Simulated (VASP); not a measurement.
A convergence study with VASP on SiNi (space group no. 62 when undisturbed): a few settings are varied, all else stays as given below, so the limit is that of these other settings. One atom is moved off its site, so that forces are finite.

```
CELL_PARAMETERS angstrom
      5.15696     0.00000     0.00000
      0.00000     3.33126     0.00000
      0.00000     0.00000     5.58649
ATOMIC_POSITIONS crystal
  Si 0.82109 0.75000 0.59127
  Si 0.17891 0.25000 0.41768
  Si 0.67891 0.25000 0.08232
  Si 0.32109 0.75000 0.91768
  Ni 0.50795 0.25000 0.68852
  Ni 0.49205 0.75000 0.31148
  Ni 0.99205 0.75000 0.18852
  Ni 0.00795 0.25000 0.81148
```

All values below come from PBE GGA, VASP's PBE PAW potentials (set 64) (plane waves; VASP). The last row used: 300 eV cut-off, 9×14×9 Γ-centred mesh shifted by (0.5, 0.5, 0.5), Gaussian smearing of 0.10 eV, potentials Si Ni.

| setting | E (eV/atom) | pressure (GPa) | largest force (eV/Å) | irreducible k-points |
|---|---|---|---|---|
| 1×2×1 mesh | -5.5041 | 5.95 | 0.620 | 1 |
| 2×2×1 mesh | -5.6177 | 5.30 | 0.666 | 1 |
| 2×2×2 mesh | -5.8288 | 5.53 | 0.985 | 2 |
| 2×3×2 mesh | -5.9610 | 3.22 | 0.567 | 4 |
| 3×4×2 mesh | -5.9841 | 2.75 | 0.463 | 6 |
| 3×4×3 mesh | -5.9542 | 3.10 | 0.504 | 10 |
| 3×5×3 mesh | -5.9539 | 3.03 | 0.470 | 15 |
| 4×5×3 mesh | -5.9411 | 3.13 | 0.467 | 18 |
| 4×6×4 mesh | -5.9392 | 3.24 | 0.461 | 24 |
| 5×7×4 mesh | -5.9463 | 3.24 | 0.472 | 40 |
| 5×8×5 mesh | -5.9468 | 3.19 | 0.475 | 52 |
| 6×9×5 mesh | -5.9495 | 3.12 | 0.485 | 75 |
| 6×9×6 mesh | -5.9483 | 3.16 | 0.475 | 90 |
| 7×10×6 mesh | (withheld) | 3.17 | (withheld) | 105 |
| 8×12×7 mesh | -5.9475 | 3.17 | 0.478 | 168 |
| 8×13×8 mesh | -5.9464 | 3.19 | 0.473 | 224 |
| 9×14×9 mesh | -5.9475 | (withheld) | (withheld) | 287 |

### Question
Estimate the missing entries. The values still scatter from mesh to mesh, so the last digits can't be foreseen.

### Answer

- 9×14×9 mesh, pressure (GPa): 3.15
- 9×14×9 mesh, largest force (eV/Å): 0.474
- 7×10×6 mesh, E (eV/atom): -5.9451
- 7×10×6 mesh, largest force (eV/Å): 0.468

Left out are rungs that failed or repeat a setting and relaxations that didn't move; long series are thinned to 24 rows.

The structure comes from a computed database's SiNi entry (space group no. 62). The cell was not relaxed at this level, it is distorted from the ideal structure. The run is not spin-polarised, so no magnetic state was tried.
